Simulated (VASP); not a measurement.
VASP ran on this input.

File POSCAR:
```
Ti
1
    1.4750000000    -2.5547750000     0.0000000000
    1.4750000000     2.5547750000     0.0000000000
    0.0000000000     0.0000000000     4.6800000000
Ti
2
Direct
  0.3642253685   0.7171305637   0.2500000000
  0.6666670000   0.3333330000   0.7500000000
```

**KPOINTS**
```
Automatic mesh
0
Gamma
11 11 6
0 0 0
```

**INCAR**
```
SYSTEM = Ti
PREC = Accurate
ENCUT = 400
EDIFF = 1E-6
NELM = 100
ALGO = Normal
LREAL = .FALSE.
LASPH = .TRUE.
ISMEAR = 1
SIGMA = 0.1
GGA = PE
LMAXMIX = 4
LWAVE = .FALSE.
LCHARG = .FALSE.
ISIF = 2
IBRION = 2
NSW = 2
EDIFFG = -0.01
```

POTCAR, in this order: Ti_sv (PBE.64 set). Program: vasp_std.

Task: Does this input run properly? What does VASP do?

Result: There is a fault: NSW is too small for the relaxation to finish. Convergence was not reached. Against the sound run, the energy per atom (σ→0) rises by 0.005 eV/atom; the pressure decreases by 0.05 GPa; the largest force goes up by 0.168 eV/Å.

**standard output**
```
 POSCAR found type information on POSCAR Ti
 POSCAR found :  1 types and       2 ions
 Reading from existing POTCAR
 Reading from existing POTCAR
 LDA part: xc-table for (Slater+PW92), standard interpolation
 POSCAR, INCAR and KPOINTS ok, starting setup
 WAVECAR not read
 entering main loop
       N       E                     dE             d eps       ncg     rms          rms(c)
DAV:   1     0.227049796669E+03    0.22705E+03   -0.11962E+04  7840   0.160E+03
DAV:   2     0.962606201269E+01   -0.21742E+03   -0.21620E+03  8096   0.454E+02
DAV:   3    -0.166828320640E+02   -0.26309E+02   -0.26085E+02 15352   0.129E+02
DAV:   4    -0.177262805785E+02   -0.10434E+01   -0.10433E+01  7984   0.269E+01
DAV:   5    -0.177811316759E+02   -0.54851E-01   -0.54850E-01 12992   0.427E+00    0.117E+01
DAV:   6    -0.156396660280E+02    0.21415E+01   -0.81991E+00  9224   0.329E+01    0.290E+00
DAV:   7    -0.156231760951E+02    0.16490E-01   -0.78559E-01 11752   0.739E+00    0.201E+00
DAV:   8    -0.156456771748E+02   -0.22501E-01   -0.20760E-01  9392   0.611E+00    0.689E-01
DAV:   9    -0.156362351108E+02    0.94421E-02   -0.55539E-02  9368   0.260E+00    0.497E-02
DAV:  10    -0.156363531419E+02   -0.11803E-03   -0.18408E-03 11888   0.333E-01    0.745E-02
DAV:  11    -0.156364111963E+02   -0.58054E-04   -0.16791E-04  9152   0.111E-01    0.188E-02
DAV:  12    -0.156364019902E+02    0.92061E-05   -0.36182E-05 11728   0.397E-02    0.451E-03
DAV:  13    -0.156364023114E+02   -0.32119E-06   -0.66008E-07  5496   0.102E-02
   1 F= -.15636402E+02 E0= -.15636087E+02  d E =-.156364E+02
 curvature:   0.00 expect dE= 0.000E+00 dE for cont linesearch  0.000E+00
 trial: gam= 0.00000 g(F)=  0.373E-02 g(S)=  0.000E+00 ort = 0.000E+00 (trialstep = 0.100E+01)
 search vector abs. value=  0.373E-02
 bond charge predicted
       N       E                     dE             d eps       ncg     rms          rms(c)
DAV:   1    -0.156319780790E+02    0.44239E-02   -0.77782E-01  9336   0.225E+01    0.186E-01
DAV:   2    -0.156398452381E+02   -0.78672E-02   -0.85936E-02  7840   0.309E+00    0.974E-02
DAV:   3    -0.156399397154E+02   -0.94477E-04   -0.17691E-03 11440   0.529E-01    0.554E-02
DAV:   4    -0.156399205781E+02    0.19137E-04   -0.10501E-04 11352   0.246E-01    0.897E-03
DAV:   5    -0.156399228551E+02   -0.22770E-05   -0.40906E-05 10584   0.867E-02    0.276E-03
DAV:   6    -0.156399229363E+02   -0.81218E-07   -0.21012E-06  7320   0.268E-02
   2 F= -.15639923E+02 E0= -.15639597E+02  d E =-.352062E-02
 ZBRENT: can't locate minimum, use default step
 trial-energy change:   -0.003521  1 .order   -0.003520   -0.003733   -0.003307
 step:   4.0000(harm=  8.7477)  dis= 0.03470  next Energy=   -15.652732 (dE=-0.163E-01)
```

OUTCAR:
```
------------------------ aborting loop because EDIFF is reached ----------------------------------------
  FORCE on cell =-STRESS in cart. coord.  units (eV):
  Direction    XX          YY          ZZ          XY          YZ          ZX
  --------------------------------------------------------------------------------------
  Total       -0.4619850     -0.6895455     -0.5313284      0.2753991      0.0000000      0.0000000
  in kB      -20.9854315    -31.3222512    -24.1353225     12.5098639      0.0000000      0.0000000
  external PRESSURE =     -25.4810017 kB  Pullay stress =       0.0000000 kB
  volume of cell :       35.27
      direct lattice vectors                 reciprocal lattice vectors
     1.475000000 -2.554775000  0.000000000     0.338983051 -0.195711951  0.000000000
     1.475000000  2.554775000  0.000000000     0.338983051  0.195711951  0.000000000
     0.000000000  0.000000000  4.680000000     0.000000000  0.000000000  0.213675214
 POSITION                                       TOTAL-FORCE (eV/Angst)
 -----------------------------------------------------------------------------------
      1.58633      0.89774      1.17000        -0.159573     -0.069928      0.000000
      1.48367     -0.84774      3.51000         0.159573      0.069928      0.000000
 -----------------------------------------------------------------------------------
    total drift:                                0.000008      0.000004      0.000000
  FREE ENERGIE OF THE ION-ELECTRON SYSTEM (eV)
  ---------------------------------------------------
  free  energy   TOTEN  =       -15.6399229363 eV

  energy  without entropy=      -15.6389461380  energy(sigma->0) =      -15.63959734
```
(Selected blocks of OUTCAR.)

To mend it, set NSW = 40.

The mended run (PBE GGA, plane waves, VASP's PBE PAW potentials (set 64)) converges, and its OSZICAR ends with
```
   5 F= -.15649987E+02 E0= -.15649725E+02  d E =-.135846E-01
```

The compound is Ti in the hcp structure. In the starting cell atoms are displaced from their ideal sites.
